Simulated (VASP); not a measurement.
Consider the following.

```
CELL_PARAMETERS angstrom
      1.50500    -2.60674     0.00000
      1.50500     2.60674     0.00000
      0.00000     0.00000     3.26000
ATOMIC_POSITIONS crystal
  Al 0.00000 0.00000 0.00000
  B  0.33333 0.66667 0.50000
  B  0.66667 0.33333 0.50000
```

Calculation: PBE GGA, VASP's PBE PAW potentials (set 64) (plane waves; VASP). Settings: 520 eV cut-off, 9×9×7 Γ-centred mesh, first-order Methfessel-Paxton smearing of 0.10 eV, potentials Al B.

Problem. Estimate the energy per atom (σ→0), band gap (on the k-mesh) with the smallest direct gap where there is one.

Solution. 
```yaml
band gap (on the k-mesh): none (metal, semimetal or under 0.01 eV)
energy per atom (σ→0): -5.754 eV/atom
```

The absolute energy has meaning only against runs of the same code, potentials and settings.

The compound is AlB2 in the AlB2 type structure. The cell was not relaxed at this level. The electron count is odd and the run is not spin-polarised, which forces a metal.
